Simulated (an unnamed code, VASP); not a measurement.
## Cross-check of Al29W (S5(310) boundary in fcc Al with W (substitutional)) between VASP and the unnamed code

Aim: how closely do two programs agree when they are given the same cell, functional and k mesh? Of the first pair: The structure shown is the start of the unnamed-code relaxation below; VASP solves that cell, so the two are compared at the walk's first step.

Method: plane waves, with VASP 6.6.1 beside it; PBE, in the unnamed code.

**1. Starting point**

The cell holds 30 atoms: 29 Al and 1 W. Cell: a = 6.400 Å, b = 4.048 Å, c = 30.201 Å, α = 90.0°, β = 90.0°, γ = 90.0°. It derives from Al. As first built, before any earlier steps moved the atoms or strained the cell (in the runner's words): plane [3, 1, 0]; removed 2; opened 0. Vacuum lies along c.

**2. The unnamed code: relaxation, PBE**

The unnamed code runs on its PAW soft_1 files.

The two programs are compared at the cell with which this relaxation starts, whose forces are those of its first step.

Input file input.yaml:

```yaml
crystal:
  lattice:
    - [6.40040255, 0.0, 0.0]
    - [0.0, 4.04797, 0.0]
    - [0.0, 0.0, 30.20120765]
  atoms:
    - { symbol: Al, position: [0.9, 0.5, 0.1655562936] }
    - { symbol: Al, position: [0.6, 0.0, 0.186748832] }
    - { symbol: Al, position: [0.3, 0.5, 0.2079413705] }
    - { symbol: Al, position: [0.0, 0.0, 0.229133909] }
    - { symbol: Al, position: [0.7, 0.5, 0.2503264475] }
    - { symbol: Al, position: [0.4, 0.0, 0.2715189859] }
    - { symbol: Al, position: [0.1, 0.5, 0.2927115244] }
    - { symbol: Al, position: [0.8, 0.0, 0.3139040629] }
    - { symbol: Al, position: [0.5, 0.5, 0.3350966013] }
    - { symbol: Al, position: [0.2, 0.0, 0.3562891398] }
    - { symbol: Al, position: [0.9, 0.5, 0.3774816783] }
    - { symbol: Al, position: [0.6, 0.0, 0.3986742168] }
    - { symbol: Al, position: [0.3, 0.5, 0.4198667552] }
    - { symbol: W, position: [0.0, 0.0, 0.4410592937] }
    - { symbol: Al, position: [0.6, 0.0, 0.4834443706] }
    - { symbol: Al, position: [0.9, 0.5, 0.5046369091] }
    - { symbol: Al, position: [0.2, 0.0, 0.5258294476] }
    - { symbol: Al, position: [0.5, 0.5, 0.5470219861] }
    - { symbol: Al, position: [0.8, 0.0, 0.5682145245] }
    - { symbol: Al, position: [0.1, 0.5, 0.589407063] }
    - { symbol: Al, position: [0.4, 0.0, 0.6105996015] }
    - { symbol: Al, position: [0.7, 0.5, 0.6317921399] }
    - { symbol: Al, position: [0.0, 0.0, 0.6529846784] }
    - { symbol: Al, position: [0.3, 0.5, 0.6741772169] }
    - { symbol: Al, position: [0.6, 0.0, 0.6953697554] }
    - { symbol: Al, position: [0.9, 0.5, 0.7165622938] }
    - { symbol: Al, position: [0.2, 0.0, 0.7377548323] }
    - { symbol: Al, position: [0.5, 0.5, 0.7589473708] }
    - { symbol: Al, position: [0.8, 0.0, 0.7801399092] }
    - { symbol: Al, position: [0.1, 0.5, 0.8013324477] }
kpoints:
  mp_grid: { grid: [4, 6, 1] }
hamiltonian:
  xc: pbe
  pseudopotentials: { kind: paw, paw: { folder: soft_1 } }
scf:
  occupations: { method: fermi_dirac, width: 0.1 }
relax:
  f_tol: 0.03
  max_steps: 80
  constraints: [{ sites: [0, 1, 2, 3, 4] }]
```

On the command line:

```
> dft run input.yaml --threads 4 --pin off --max-ram 15360MiB --backend cpu --events-out ev --progress --plain --runs-dir out
```

Numbers of over 12 decimals in the logs are rounded to 6 here.

Log:

```text
Engine: dft, aarch64-unknown-linux-gnu
Pseudopotentials: kind: paw
Pseudopotential: Al, paw, valence charge 3, recommended cutoff 420 eV (normal), soft_1/Al.paw
Pseudopotential: W, paw, valence charge 14, recommended cutoff 420 eV (normal), soft_1/W.paw
Functional definition: PBE
  parameter kappa = 0.804
  parameter beta = 0.066725
  exchange = pbe_x(kappa = kappa, mu = beta*pi^2/3)
  correlation = pbe_c(beta = beta)
Crystal: 30 atoms, lattice volume = 782.472 Å³
Basis set: ecut = 420 eV, 15321 PW (Γ), exchange–correlation on 90×60×432 points (8 copies of the dense FFT grid, shifted against one another)
Bands: 81, of which v1, the nominal top of the filled ones, is band 51 counted from 1 (50 counted from 0)
Symmetry: 2 space group operations
Space group: Pm (ITA 6), of the structure as read, at distance tolerance 9.2e-5 Å
k-points: 12 of 24 (time reversal used)
Non-local potential: Al, projectors of the file, l = 0: 2, l = 1: 2, l = 2: 1
Non-local potential: W, projectors of the file, l = 0: 3, l = 1: 2, l = 2: 2, l = 3: 1
PAW form: soft (Blöchl's): semilocal exchange-correlation on the pseudo side does not see the compensation charge
PAW one-centre angular grid: Al, 110 points (default); XC on 64 Gauss nodes
PAW one-centre angular grid: W, 590 points (default); XC on 64 Gauss nodes
Initial density: superposition of atomic densities (neutral atoms: chi_scale 0, normalization atom)
Initial wavefunctions: pseudopotential atomic-orbital guess
Functional: x = pbe(κ = 0.804, μ = 0.219515), c = pbe(β = 0.066725)
SCF iter   1: F=—  HF=-25972.411115 eV  |F-HF|=—  |Δ(HF+E_count)|=         —  Δρ=2.22e-2  dr2=5.05e1  ethr=3.10e-3  ⟨swp⟩=8.4  Hψ=5515  notcnv=0  defer=21
preconditioner: auto → LDOS  [metal: Δε(μ)=0.006 eV  Ē_g=6.285 eV  σ=0.100 eV  W_gap=0.02  n_scr=94 (ndim 8)  ℏωp=12.8 eV  f_vac=0.243  D(μ)=12.61/eV (n_scr^D=56)  β→1.0]
SCF iter   2: F=—  HF=-25969.205094 eV  |F-HF|=—  |Δ(HF+E_count)|=    3.21e0  Δρ=9.03e-3  dr2=5.06e0  ethr=3.10e-3  ⟨swp⟩=6.0  Hψ=2789  notcnv=0  defer=51
SCF iter   3: F=—  HF=-25968.908397 eV  |F-HF|=—  |Δ(HF+E_count)|=   2.97e-1  Δρ=2.17e-3  dr2=1.95e-1  ethr=3.10e-3  ⟨swp⟩=4.4  Hψ=1741  notcnv=0  defer=44
SCF iter   4: F=—  HF=-25968.894327 eV  |F-HF|=—  |Δ(HF+E_count)|=   1.41e-2  Δρ=5.44e-4  dr2=1.60e-2  ethr=1.93e-4  ⟨swp⟩=2.5  Hψ=1677  notcnv=0  defer=45
SCF iter   5: F=—  HF=-25968.893867 eV  |F-HF|=—  |Δ(HF+E_count)|=   4.59e-4  Δρ=1.76e-4  dr2=6.90e-4  ethr=1.58e-5  ⟨swp⟩=2.1  Hψ=1340  notcnv=0  defer=45
SCF iter   6: F=—  HF=-25968.893829 eV  |F-HF|=—  |Δ(HF+E_count)|=   3.82e-5  Δρ=3.75e-5  dr2=4.50e-5  ethr=6.83e-7  ⟨swp⟩=2.1  Hψ=1522  notcnv=0  defer=45
SCF iter   7: F=-25968.893829 eV  HF=-25968.893832 eV  |F-HF|=2.98e-6  |Δ(HF+E_count)|=   3.24e-6  Δρ=1.57e-5  dr2=6.71e-6  ethr=2.23e-8  ⟨swp⟩=5.0  Hψ=3132  notcnv=0
SCF 1 converged in 7 iterations: F = -25968.893829 eV  dr2 = 6.71e-6
  greatest PAW one-centre occupation: 0.999 electrons in one spin orbital (limit 2), on the W atom at site 13 (counted from 0), in its partial waves of l = 0
relax step   1: F+E_penalty+E_count = -25968.89382939 eV  Δ(F+E_penalty+E_count) = +0.000e0 eV  max|allowed force component| = 8.002e-1 eV/Å  Δτ_max = 0.0000 Å  (7 SCF iters, dr2 threshold 2.25e-5 eV, accepted)
[...]
relax step   2: F+E_penalty+E_count = -25969.40318141 eV  Δ(F+E_penalty+E_count) = -5.094e-1 eV  max|allowed force component| = 5.358e-1 eV/Å  Δτ_max = 0.1949 Å  (5 SCF iters, dr2 threshold 4.00e-5 eV, accepted)
[...]
relax step   5: F+E_penalty+E_count = -25969.67874129 eV  Δ(F+E_penalty+E_count) = -3.253e-3 eV  max|allowed force component| = 3.428e-1 eV/Å  Δτ_max = 0.1024 Å  (6 SCF iters, dr2 threshold 1.48e-6 eV, accepted)
[...]
relax step   6: F+E_penalty+E_count = -25969.69011829 eV  Δ(F+E_penalty+E_count) = -1.138e-2 eV  max|allowed force component| = 5.729e-2 eV/Å  Δτ_max = 0.0566 Å  (5 SCF iters, dr2 threshold 1.41e-5 eV, accepted)
[...]
relax step   7: F+E_penalty+E_count = -25969.69093454 eV  Δ(F+E_penalty+E_count) = -8.163e-4 eV  max|allowed force component| = 4.145e-2 eV/Å  Δτ_max = 0.0169 Å  (6 SCF iters, accepted)
[...]
relax step   8: F+E_penalty+E_count = -25969.69141783 eV  Δ(F+E_penalty+E_count) = -4.833e-4 eV  max|allowed force component| = 3.756e-3 eV/Å  Δτ_max = 0.0077 Å  (5 SCF iters, accepted)
SCF converged after 5 iterations
Free energy (F): -25969.691418 eV
Harris-Foulkes:  -25969.691418 eV  (|F-HF|=4.14e-8)
Internal energy: -25969.260424 eV  (E = F + TS)
E sigma→0 (E₀):  -25969.475921 eV
Entropy (-TS):   -0.430994 eV (-14.366 meV/atom)
Fermi energy:    3.740872 eV
--- Per-component energies (eV) ---
  E_band       = -371.843642
  E_kinetic    = 1050.818700
  E_local      = -27308.751509  (includes V_loc(G=0)·N_el)
  E_nonlocal   = 267.036596
  E_hartree    = 13470.132472
  E_xc         = -1346.198247
  E_vxc        = -1057.899857  (∫ρ·V_xc dr)
  E_paw        = -22190.006330  (= ΣΔE_a)
  E_vpaw       = -263.286295  (= ΣTr[D̂ρ^β])
  E_aug_tail   = 0.000094  (compensation charges beyond the density's cutoff)
  E_ewald      = 10087.707799
  E_smearing   = -0.430994  (= −TS)
  E_closure    = -0.000000  (closes the sum)
  Σ components = -25969.691418   (vs F -25969.691418, Δ=0.00e0)
--- Forces (eV/Å), atoms counted from 1 ---
  atom   1  Al    -0.07212612     0.00000000     0.21972058
  atom   2  Al     0.17416466     0.00000000    -0.04119804
  atom   3  Al    -0.18363468     0.00000000    -0.08006505
  atom   4  Al     0.05406524     0.00000000    -0.08490083
  atom   5  Al     0.02826579     0.00000000    -0.01071369
  atom   6  Al     0.00067250     0.00000000     0.00082569
  atom   7  Al    -0.00072059     0.00000000     0.00219720
  atom   8  Al    -0.00032283     0.00000000     0.00098118
  atom   9  Al     0.00024875     0.00000000     0.00053991
  atom  10  Al     0.00065500     0.00000000    -0.00063068
  atom  11  Al    -0.00071931     0.00000000    -0.00104718
  atom  12  Al    -0.00246912     0.00000000    -0.00113988
  atom  13  Al     0.00097655     0.00000000    -0.00043694
  atom  14  W      0.00375638     0.00000000    -0.00064117
  atom  15  Al    -0.00116691     0.00000000     0.00086789
  atom  16  Al     0.00064570     0.00000000    -0.00040670
  atom  17  Al     0.00044107     0.00000000    -0.00184679
  atom  18  Al    -0.00091453     0.00000000    -0.00242451
  atom  19  Al     0.00004594     0.00000000     0.00013688
  atom  20  Al     0.00049724     0.00000000    -0.00043589
  atom  21  Al    -0.00129034     0.00000000     0.00034376
  atom  22  Al     0.00039119     0.00000000     0.00070033
  atom  23  Al     0.00017394     0.00000000     0.00029324
  atom  24  Al     0.00017233     0.00000000     0.00039641
  atom  25  Al    -0.00090339     0.00000000     0.00052324
  atom  26  Al    -0.00097083     0.00000000    -0.00090759
  atom  27  Al     0.00016858     0.00000000    -0.00013671
  atom  28  Al    -0.00057697     0.00000000    -0.00048324
  atom  29  Al    -0.00012705     0.00000000    -0.00050998
  atom  30  Al     0.00065615     0.00000000     0.00040341
  max |Σ_I F_I| component: 5.44e-5 eV/Å
--- Relaxed structure (8 steps of the walk, 8 accepted, 0 SCFs on fresh bases) ---
  F+E_penalty+E_count = -25969.69141783 eV   max|allowed force component| = 3.756e-3 eV/Å
  atoms:
    - { symbol: Al, position: [0.9, 0.5, 0.165556] }
    - { symbol: Al, position: [0.6, 0.0, 0.186748832] }
    - { symbol: Al, position: [0.3, 0.5, 0.207941] }
    - { symbol: Al, position: [0.0, 0.0, 0.229134] }
    - { symbol: Al, position: [0.7, 0.5, 0.250326] }
    - { symbol: Al, position: [0.399292, 0.0, 0.272972] }
    - { symbol: Al, position: [0.108918, 0.5, 0.296398] }
    - { symbol: Al, position: [0.811266, 0.0, 0.311320] }
    - { symbol: Al, position: [0.512703, 0.5, 0.336602] }
    - { symbol: Al, position: [0.219120, 0.0, 0.364319] }
    - { symbol: Al, position: [0.914500, 0.5, 0.380339] }
    - { symbol: Al, position: [0.623173, 0.0, 0.393757] }
    - { symbol: Al, position: [0.284374, 0.5, 0.440630] }
    - { symbol: W, position: [-0.014435, 0.0, 0.439153] }
    - { symbol: Al, position: [0.614615, 0.0, 0.481400] }
    - { symbol: Al, position: [0.907206, 0.5, 0.496919] }
    - { symbol: Al, position: [0.210694, 0.0, 0.514016] }
    - { symbol: Al, position: [0.503976, 0.5, 0.538520] }
    - { symbol: Al, position: [0.806198, 0.0, 0.564237] }
    - { symbol: Al, position: [0.103151, 0.5, 0.580118] }
    - { symbol: Al, position: [0.397925, 0.0, 0.602541] }
    - { symbol: Al, position: [0.697847, 0.5, 0.626102] }
    - { symbol: Al, position: [0.00315675, 0.0, 0.646248] }
    - { symbol: Al, position: [0.297276, 0.5, 0.667212] }
    - { symbol: Al, position: [0.592679, 0.0, 0.690445] }
    - { symbol: Al, position: [0.894106, 0.5, 0.708476] }
    - { symbol: Al, position: [0.197180, 0.0, 0.731152] }
    - { symbol: Al, position: [0.490563, 0.5, 0.756530] }
    - { symbol: Al, position: [0.797165, 0.0, 0.773893] }
    - { symbol: Al, position: [0.082495, 0.5, 0.789780] }
```

Run time: 2.1 min. Hardware: 4 threads of Arm Neoverse V1, shared host; peak memory 1.8 GiB.

(Continued in part 2 of 3.)

[Lines on the potential files, build, host, timing and source positions are cut from VASP's logs without a mark.]

[Logs are printed without paths, hosts, clocks, repeated set-up lines and the standing remarks that a program may print on its own settings, such as how far it seeks lower states.]

[Hosts, paths, dates, database ids (printed as entryN), source tags and the programs' standing remarks are cut or masked in the printed files.]

[VASP runs that did not converge can be left out without a line of their own.]
